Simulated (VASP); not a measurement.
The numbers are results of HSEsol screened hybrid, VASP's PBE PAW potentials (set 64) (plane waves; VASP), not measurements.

A VASP calculation is set up with these files.

### POSCAR
```
PbSe
1
    0.0000000000     3.1077866470     3.1077866470
    3.1077866470     0.0000000000     3.1077866470
    3.1077866470     3.1077866470     0.0000000000
Pb Se
1 1
Direct
  0.0000000000   0.0000000000   0.0000000000
  0.5000000000   0.5000000000   0.5000000000
```

**KPOINTS**
```
Automatic mesh
0
Gamma
6 6 6
0 0 0
```

INCAR:
```
AEXX=0.25
ALGO=Normal
EDIFF=1E-6
ENCUT=520
GGA=PS
HFSCREEN=0.2
ISIF=2
ISMEAR=0
ISYM=3
LASPH=.True.
LCHARG=.False.
LHFCALC=.True.
LMAXMIX=4
LREAL=.False.
LWAVE=.False.
NELM=60
PREC=Accurate
PRECFOCK=Fast
SIGMA=0.05
SYSTEM=PbSe
```

### KPOINTS_OPT
```
named points and PBE's band edges
7
Reciprocal
  0.000000   0.000000   0.000000 1 ! GAMMA
  0.500000   0.000000   0.500000 1 ! X
  0.500000   0.500000   0.500000 1 ! L
  0.500000   0.250000   0.750000 1 ! W
  0.375000   0.375000   0.750000 1 ! K
  0.625000   0.250000   0.625000 1 ! U
  0.464290   0.464290   0.464290 1 ! near an edge
```

POTCAR, in this order: Pb_d Se (PBE.64 set). Program: vasp_std. Read from the step before: WAVECAR.

The resulting files:

OUTCAR:
```
 ion  position               nearest neighbor table
   1  0.000  0.000  0.000-   2 3.11   2 3.11   2 3.11   2 3.11   2 3.11   2 3.11
   2  0.500  0.500  0.500-   1 3.11   1 3.11   1 3.11   1 3.11   1 3.11   1 3.11
  LATTYP: Found a face centered cubic cell.
 ALAT       =     6.2155732940
 Subroutine PRICEL returns:
 Original cell was already a primitive cell.
 Subroutine GETGRP returns: Found 48 space group operations
The static configuration has the point symmetry O_h .
The dynamic configuration has the point symmetry O_h .
 Subroutine INISYM returns: Found 48 space group operations
 Subroutine IBZKPT returns following result:
 Found     16 irreducible k-points:

 Following reciprocal coordinates:
            Coordinates               Weight
  0.000000  0.000000  0.000000      1.000000
  0.166667  0.000000  0.000000      8.000000
  0.333333  0.000000  0.000000      8.000000
  0.500000  0.000000  0.000000      4.000000
  0.166667  0.166667  0.000000      6.000000
  0.333333  0.166667  0.000000     24.000000
  0.500000  0.166667  0.000000     24.000000
 -0.333333  0.166667  0.000000     24.000000
 -0.166667  0.166667  0.000000     12.000000
  0.333333  0.333333  0.000000      6.000000
  0.500000  0.333333  0.000000     24.000000
 -0.333333  0.333333  0.000000     12.000000
  0.500000  0.500000  0.000000      3.000000
  0.500000  0.333333  0.166667     24.000000
 -0.333333  0.333333  0.166667     24.000000
 -0.333333  0.500000  0.166667     12.000000
 Subroutine IBZKPT_HF returns following result:
   k-points           NKPTS =     16   k-points in BZ     NKDIM =    216   number of bands    NBANDS=     14
   number of dos      NEDOS =    301   number of ions     NIONS =      2
   total plane-waves  NPLWV =  46656
   dimension x,y,z NGX =    36 NGY =   36 NGZ =   36
   dimension x,y,z NGXF=    72 NGYF=   72 NGZF=   72
   ions per type =               1   1
   PREC   = accura    normal or accurate (medium, high low for compatibility)
...
```

OSZICAR:
```
       N       E                     dE             d eps       ncg     rms          rms(c)
DAV:   1    -0.102361978998E+02   -0.10236E+02   -0.41465E-01   448   0.828E+00    0.127E+00
DAV:   2    -0.102401713109E+02   -0.39734E-02   -0.22629E-02   536   0.106E+00    0.799E-01
DAV:   3    -0.102391539114E+02    0.10174E-02   -0.13867E-03   606   0.454E-01    0.454E-01
DAV:   4    -0.102388473841E+02    0.30653E-03   -0.32110E-04   492   0.202E-01    0.249E-01
DAV:   5    -0.102387609937E+02    0.86390E-04   -0.84063E-05   502   0.101E-01    0.133E-01
DAV:   6    -0.102387299131E+02    0.31081E-04   -0.16447E-05   508   0.468E-02    0.686E-02
DAV:   7    -0.102387198812E+02    0.10032E-04   -0.67127E-06   484   0.242E-02    0.343E-02
DAV:   8    -0.102387171575E+02    0.27237E-05   -0.22074E-06   460   0.127E-02    0.168E-02
DAV:   9    -0.102387163355E+02    0.82205E-06   -0.65751E-07   242   0.719E-03
   1 F= -.10238716E+02 E0= -.10238716E+02  d E =-.364397E-12
       N       E                     dE             ncg
```

OUTCAR:
```
------------------------ aborting loop because EDIFF is reached ----------------------------------------
  FORCE on cell =-STRESS in cart. coord.  units (eV):
  Direction    XX          YY          ZZ          XY          YZ          ZX
  --------------------------------------------------------------------------------------
  Total       -1.1039894     -1.1039894     -1.1039894      0.0000000      0.0000000      0.0000000
  in kB      -29.4640128    -29.4640128    -29.4640128      0.0000000      0.0000000      0.0000000
  external PRESSURE =     -29.4640128 kB  Pullay stress =       0.0000000 kB
  volume of cell :       60.03
      direct lattice vectors                 reciprocal lattice vectors
     0.000000000  3.107786647  3.107786647    -0.160886205  0.160886205  0.160886205
     3.107786647  0.000000000  3.107786647     0.160886205 -0.160886205  0.160886205
     3.107786647  3.107786647  0.000000000     0.160886205  0.160886205 -0.160886205
  FREE ENERGIE OF THE ION-ELECTRON SYSTEM (eV)
  ---------------------------------------------------
  free  energy   TOTEN  =       -10.2387163355 eV

  energy  without entropy=      -10.2387163355  energy(sigma->0) =      -10.23871634

  exchange ACFDT corr.  =         0.00000000  see jH, gK, PRB 81, 115126
```
(Selected blocks of OUTCAR.)

The compound is PbSe in the rock salt structure. The cell was relaxed with PBE, not with HSEsol, so a pressure remains here.
